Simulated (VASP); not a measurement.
Band gaps of CdS (wurtzite) from VASP (PAW), without and with spin-orbit coupling. Each level is at its own relaxed cell.  

The cell of the LDA run:

Space group P6₃mc (No. 186); a = 4.082 Å, b = 4.082 Å, c = 6.631 Å, α = 90.00°, β = 90.00°, γ = 120.00°

```csv
atom,site,symmetry,x,y,z
Cd,2b,3m.,0.3333,0.6667,0.0000
S,2b,3m.,0.3333,0.6667,0.3770
```

```csv
level,gap without SOC (eV),gap with SOC (eV),shift (eV)
LDA,1.05,1.04,-0.01
PBEsol,1.10,1.08,-0.02
r2SCAN,1.63,[?],[?]
```

### Question
What belongs in the gaps?

### Answer

- r2SCAN, gap with SOC (eV): 1.62
- r2SCAN, shift (eV): -0.01

Only levels that ran to the end are used. Left out are those held back, those with too coarse a band path, GW runs whose mesh misses a band edge, hybrids' fits of cells that aren't cubic and levels without matching references; a question may draw on a part of the rest.

The compound is CdS in the wurtzite structure.
